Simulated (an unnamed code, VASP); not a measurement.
# H3C10N in two plane-wave programs, part 2 of 2

Wanted: the spread between two codes on one cell, functional and k mesh. Of the first pair: The structure shown is the start of the unnamed-code relaxation below; VASP solves that cell, so the two are compared at the walk's first step.

VASP 6.6.1 and the unnamed code.

So far. Step 3 (VASP: single point, PBE, start cell, pair 1): The run ends at a pressure of 5.28 GPa, with forces up to 1.5 eV/Å.

## Step 4: Side by side

Known differences besides the potentials themselves: the unnamed code cuts the interaction across the vacuum, VASP repeats the sheet with a dipole correction (LDIPOL); the cutoff is 420 eV in the unnamed code and 520 eV in VASP. Total energies have different zeros and are not compared.

Forces on 8 of the 14 atoms, those with the largest forces and the largest differences (eV/Å; atoms numbered as in POSCAR):

| atom | unnamed code x, y, z | VASP x, y, z |
| --- | --- | --- |
| C1 | 0.000, 0.000, 1.063 | 0.000, 0.000, 1.060 |
| C2 | 0.000, 0.000, -0.870 | 0.000, 0.000, -0.870 |
| C9 | -0.016, 0.067, -0.272 | -0.015, 0.067, -0.277 |
| C10 | 0.273, 0.037, 0.102 | 0.259, 0.038, 0.076 |
| H11 | 0.000, 0.000, -0.172 | 0.000, 0.000, -0.197 |
| H12 | 0.087, -0.210, -0.619 | 0.076, -0.205, -0.609 |
| H13 | 0.127, 0.249, -0.615 | 0.116, 0.244, -0.605 |
| N14 | -0.506, -0.229, 1.395 | -0.470, -0.230, 1.436 |

The forces differ by 11 meV/Å r.m.s., which is 3.1 % of the r.m.s. force of 0.355 eV/Å (both taken over all components). Where the cell holds vacuum, a pressure given here is an average over it and none of the material.

## Step 5: unnamed code: relaxation, PBE

This run makes the geometry at which the two programs are then compared.

The structure compared here is the end of the unnamed-code relaxation.

This is the run of step 2 again, met here at its other cell.

## Step 6: VASP: single point, PBE, relaxed atoms in a fixed cell, pair 2

The same cell, functional, mesh and smearing now go to VASP, with its own data sets.

INCAR

```
SYSTEM = H3C10N
PREC = Accurate
ENCUT = 520
EDIFF = 1E-06
NELM = 120
ISMEAR = 0
SIGMA = 0.03
LREAL = .FALSE.
ALGO = Normal
GGA = PE
NBANDS = 38
LORBIT = 11
LWAVE = .FALSE.
LCHARG = .FALSE.
ISIF = 2
LDIPOL = .TRUE.
IDIPOL = 3
DIPOL = 0.5 0.5 0.294
LVHAR = .TRUE.
LASPH = .TRUE.
GGA_COMPAT = .FALSE.
EFERMI = MIDGAP
NELMDL = -8
KPAR = 4
```

POSCAR

```
H3C10N
1.0
    2.5255025783      0.0000000000      0.0000000000
   -1.2627562914      2.1871508423      0.0000000000
    0.0000000000      0.0000000000     47.2702455378
C H N
10 3 1
Direct
    0.0000000000      0.0000000000      0.1820144330
    0.3333330000      0.6666670000      0.1929198661
    0.3333412735      0.6666811603      0.2256198998
    0.6666749944      0.3333498180      0.2365159218
    0.6666738412      0.3333519603      0.2692338820
    0.9999986333      0.0000150786      0.2801387690
    0.9999547940      0.9999612317      0.3128497374
    0.3332014408      0.6665913625      0.3237696191
    0.3314235866      0.6642844944      0.3564549309
    0.6639892405      0.3294447736      0.3674634728
    0.0000000000      0.0000000000      0.1587332540
    0.0423230688      0.6724448043      0.4058747039
    0.6954736169      0.9629936346      0.4051872033
    0.6477740349      0.3163689695      0.3986458095
```

KPOINTS

```
Automatic mesh
0
Gamma
10 10 1
0 0 0
```

PAW data sets: C, H and N (PBE family, release 64).

Run with:

```sh
mpirun -np 4 vasp_std
```

Numbers of over 12 decimals in the logs are rounded to 6 here.

The log of the run:

```text
[... set-up lines as in an earlier step ...]
 entering main loop
       N       E                     dE             d eps       ncg     rms          rms(c)
DAV:   1     0.377721612723E+03    0.37772E+03   -0.20627E+04  4040   0.104E+03
DAV:   2    -0.714669846818E+02   -0.44919E+03   -0.41512E+03  5798   0.264E+02
DAV:   3    -0.113079454808E+03   -0.41612E+02   -0.41236E+02  5276   0.847E+01
DAV:   4    -0.114046513001E+03   -0.96706E+00   -0.96289E+00  5410   0.149E+01
[...]
DAV:  27    -0.108683525186E+03   -0.29917E-05   -0.83933E-08  3466   0.983E-04    0.196E-04
DAV:  28    -0.108683526227E+03   -0.10406E-05   -0.19043E-08  3600   0.612E-04    0.127E-04
DAV:  29    -0.108683526777E+03   -0.55075E-06   -0.86733E-09  3540   0.326E-04
   1 F= -.10868353E+03 E0= -.10868353E+03  d E =0.000000E+00
```

From OUTCAR (step 6):

```text
  Total        7.9605172      6.8972766     -0.0253481     -0.0715830     -0.0032589      0.0175529
  in kB       48.8469509     42.3227438     -0.1555396     -0.4392445     -0.0199969      0.1077074
  external PRESSURE =      30.3380517 kB  Pullay stress =       0.0000000 kB

 POSITION                                       TOTAL-FORCE (eV/Angst)
 -----------------------------------------------------------------------------------
      0.00000      0.00000      8.60387        -0.000034      0.000034      1.054495
     -0.00000      1.45810      9.11937         0.000058      0.000239     -0.887432
     -0.00000      1.45813     10.66511        -0.000039     -0.000067      0.000536
      1.26275      0.72909     11.18017         0.000024     -0.000004      0.000045
      1.26274      0.72909     12.72675        -0.000022      0.000010     -0.000004
      2.52548      0.00003     13.24223        -0.000115     -0.000105     -0.000363
      1.26268      2.18707     14.78848         0.000084      0.000049      0.000507
     -0.00024      1.45794     15.30467        -0.000426      0.000422     -0.000788
     -0.00182      1.45289     16.84971         0.000555     -0.001085     -0.004595
      1.26090      0.72055     17.37009        -0.012839      0.002206     -0.026844
      0.00000      0.00000      7.50336        -0.000002      0.000033     -0.196923
     -0.74225      1.47074     19.18580        -0.006656      0.016215      0.013903
      0.54039      2.10621     19.15330        -0.008147     -0.016418      0.014416
      1.23646      0.69195     18.84409         0.027559     -0.001529      0.033048
 -----------------------------------------------------------------------------------
    total drift:                                0.000090     -0.000089      0.000046

  FREE ENERGIE OF THE ION-ELECTRON SYSTEM (eV)
  ---------------------------------------------------
  free  energy   TOTEN  =      -108.6835267774 eV

  energy  without entropy=     -108.6835267774  energy(sigma->0) =     -108.68352678

[... 1 part as in an earlier step ...]

[... 2 further parts left out ...]
[key lines of the parts left out:]
E-fermi :   1.5404
```

The run ends at a pressure of 3.03 GPa, with forces up to 1.1 eV/Å.

## Step 7: Comparison

Compared:

| quantity | unnamed code | VASP | difference |
| --- | --- | --- | --- |
| gap on the k mesh (eV) | 1.284 | 1.283 | +0.001 |

Forces on 7 of the 14 atoms, those with the largest forces and the largest differences (eV/Å; atoms numbered as in POSCAR):

| atom | unnamed code x, y, z | VASP x, y, z |
| --- | --- | --- |
| C1 | 0.000, 0.000, 1.058 | 0.000, 0.000, 1.054 |
| C2 | 0.000, 0.000, -0.886 | 0.000, 0.000, -0.887 |
| C10 | 0.000, 0.000, 0.000 | -0.013, 0.002, -0.027 |
| H11 | 0.000, 0.000, -0.171 | 0.000, 0.000, -0.197 |
| H12 | 0.000, 0.000, -0.001 | -0.007, 0.016, 0.014 |
| H13 | 0.000, 0.000, 0.001 | -0.008, -0.016, 0.014 |
| N14 | 0.000, 0.000, 0.000 | 0.028, -0.002, 0.033 |

The forces differ by 10 meV/Å r.m.s., which is 4.8 % of the r.m.s. force of 0.215 eV/Å (both taken over all components). A gap on the mesh is an upper bound, since the band edges may lie between its points. Where the cell holds vacuum, a pressure given here is an average over it and none of the material.

## Step 8: What came out

* r.m.s. force difference (single point, PBE, start cell, pair 1): 3.1 % of the r.m.s. force
* r.m.s. force difference (single point, PBE, relaxed atoms in a fixed cell, pair 2): 4.8 % of the r.m.s. force

The r.m.s. force difference is 4.8 % of the r.m.s. force (single point, PBE, relaxed atoms in a fixed cell, pair 2), beyond the 3 % picked in this series as the mark of a large difference. How closely two codes agree says nothing of how well the functional describes the real material.

[Lines on the potential files, build, host, timing and source positions are cut from VASP's logs without a mark.]

[Logs are printed without paths, hosts, clocks, repeated set-up lines and the standing remarks that a program may print on its own settings, such as how far it seeks lower states.]

[Hosts, paths, dates, database ids (printed as entryN), source tags and the programs' standing remarks are cut or masked in the printed files.]

[VASP runs that did not converge can be left out without a line of their own.]
